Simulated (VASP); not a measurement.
These are PBE GGA with D3 dispersion (Becke-Johnson damping) with spin-orbit coupling, VASP's PBE PAW potentials (set 64) (plane waves; VASP) values and carry that method's errors.

VASP input:

### KPOINTS
```
K-points
0
Gamma
 6 6 10
```

**INCAR**
```
EDIFF = 1E-6   # SCF stop (eV)
LASPH = .TRUE.
IVDW = 12   # D3, Becke-Johnson
ENCUT = 520   # plane-wave cut-off (eV)
PREC = Accurate
GGA_COMPAT = .FALSE.
LSORBIT = .TRUE.
LCHARG = .FALSE.
LWAVE = .FALSE.
ALGO = Normal
LMAXMIX = 6
LREAL = .FALSE.
NELM = 100   # most electronic steps
GGA = PE   # PBE
SYSTEM = TaN
ISMEAR = 0
SIGMA = 0.05
MAGMOM = 18*0
```

File POSCAR:
```
TaN
5.1908630
  0.9999999109   0.0000000000   0.0000000000
 -0.4999999554   0.8660253270   0.0000000000
  0.0000000000   0.0000000000   0.5601028793
Ta N
3 3
direct
  0.3333330000   0.6666670000   0.5000000000
  0.6666670000   0.3333330000   0.5000000000
  0.0000000000   0.0000000000   0.0000000000
  0.3933580950   0.0000000000   0.0000000000
  0.6066419050   0.6066419050   0.0000000000
  1.0000000000   0.3933580950   1.0000000000
```

**KPOINTS_OPT**
```
k-points along high-symmetry lines
5
Line-mode
Reciprocal
  0.000000   0.000000   0.000000 ! GAMMA
  0.500000   0.000000   0.000000 ! M

  0.500000   0.000000   0.000000 ! M
  0.333333   0.333333   0.000000 ! K

  0.333333   0.333333   0.000000 ! K
  0.000000   0.000000   0.000000 ! GAMMA

  0.000000   0.000000   0.000000 ! GAMMA
  0.000000   0.000000   0.500000 ! A

  0.000000   0.000000   0.500000 ! A
  0.500000   0.000000   0.500000 ! L

  0.500000   0.000000   0.500000 ! L
  0.333333   0.333333   0.500000 ! H

  0.333333   0.333333   0.500000 ! H
  0.000000   0.000000   0.500000 ! A

  0.500000   0.000000   0.500000 ! L
  0.500000   0.000000   0.000000 ! M

  0.333333   0.333333   0.500000 ! H
  0.333333   0.333333   0.000000 ! K
```

POTCAR, in this order: Ta_pv N (PBE.64 set). Program: vasp_ncl.

Output

OSZICAR:
```
       N       E                     dE             d eps       ncg     rms          rms(c)
DAV:   1     0.503618896728E+03    0.50362E+03   -0.26441E+04  6768   0.181E+03
DAV:   2    -0.348961489986E+02   -0.53852E+03   -0.52245E+03  7552   0.536E+02
DAV:   3    -0.781645373414E+02   -0.43268E+02   -0.42561E+02  7904   0.142E+02
DAV:   4    -0.793490179609E+02   -0.11845E+01   -0.11719E+01  7896   0.229E+01
DAV:   5    -0.793878447325E+02   -0.38827E-01   -0.38681E-01  8208   0.343E+00    0.441E+01
DAV:   6    -0.696726058230E+02    0.97152E+01   -0.63231E+01  8480   0.447E+01    0.190E+01
DAV:   7    -0.695153502057E+02    0.15726E+00   -0.27303E+00  7736   0.103E+01    0.104E+01
DAV:   8    -0.694684819322E+02    0.46868E-01   -0.40371E-01  7920   0.418E+00    0.118E+00
DAV:   9    -0.694536977576E+02    0.14784E-01   -0.58466E-02  8272   0.159E+00    0.431E-01
DAV:  10    -0.694533820032E+02    0.31575E-03   -0.16008E-02  8416   0.630E-01    0.208E-01
DAV:  11    -0.694531977878E+02    0.18422E-03   -0.18112E-03  8880   0.306E-01    0.545E-02
DAV:  12    -0.694532203688E+02   -0.22581E-04   -0.17757E-04  8632   0.831E-02    0.243E-02
DAV:  13    -0.694532117507E+02    0.86181E-05   -0.82698E-05  8608   0.521E-02    0.117E-02
DAV:  14    -0.694532108336E+02    0.91713E-06   -0.49223E-06  7088   0.130E-02
   1 F= -.72112178E+02 E0= -.72111506E+02  d E =-.134376E-02  mag=    -0.0000     0.0000     0.0000
       N       E                     dE             ncg
```

### OUTCAR
```
------------------------ aborting loop because EDIFF is reached ----------------------------------------
 Edisp (eV)   -2.65897
  FORCE on cell =-STRESS in cart. coord.  units (eV):
  Direction    XX          YY          ZZ          XY          YZ          ZX
  --------------------------------------------------------------------------------------
  Total       0.19685     0.19685     0.09973     0.00000     0.00000     0.00000
  in kB       4.64857     4.64857     2.35510     0.00000     0.00000     0.00000
  external pressure =        3.88 kB  Pullay stress =        0.00 kB
  volume of cell :       67.84
      direct lattice vectors                 reciprocal lattice vectors
     5.190862538  0.000000000  0.000000000     0.192646211  0.111224342  0.000000000
    -2.595431269  4.495418827  0.000000000     0.000000000  0.222448684  0.000000000
     0.000000000  0.000000000  2.907417312     0.000000000  0.000000000  0.343947873
 POSITION                                       TOTAL-FORCE (eV/Angst)
 -----------------------------------------------------------------------------------
     -0.00000      2.99695      1.45371        -0.000000     -0.000000      0.000000
      2.59543      1.49847      1.45371        -0.000000      0.000000      0.000000
      0.00000      0.00000      0.00000         0.000000      0.000000      0.000000
      2.04187      0.00000      0.00000         0.000949      0.000000     -0.000000
      1.57450      2.72711      0.00000        -0.000474     -0.000822     -0.000000
     -1.02093      1.76831      0.00000        -0.000474      0.000822      0.000000
 -----------------------------------------------------------------------------------
    total drift:                               -0.000002     -0.000003      0.000000
  FREE ENERGIE OF THE ION-ELECTRON SYSTEM (eV)
  ---------------------------------------------------
  free  energy   TOTEN  =       -72.1121778559 eV

  energy  without entropy=      -72.1108340977  energy(sigma->0) =      -72.11150598

 Ion:    1  E_soc:     -1.2895831

 Ion:    2  E_soc:     -1.2895831

 Ion:    3  E_soc:     -1.3393564

 Ion:    4  E_soc:     -0.0004345

 Ion:    5  E_soc:     -0.0004345

 Ion:    6  E_soc:     -0.0004345
```
(Selected blocks of OUTCAR.)

The structure comes from a measured TaN entry (P-62m) of the Crystallography Open Database, whose conditions weren't checked. It was relaxed first.
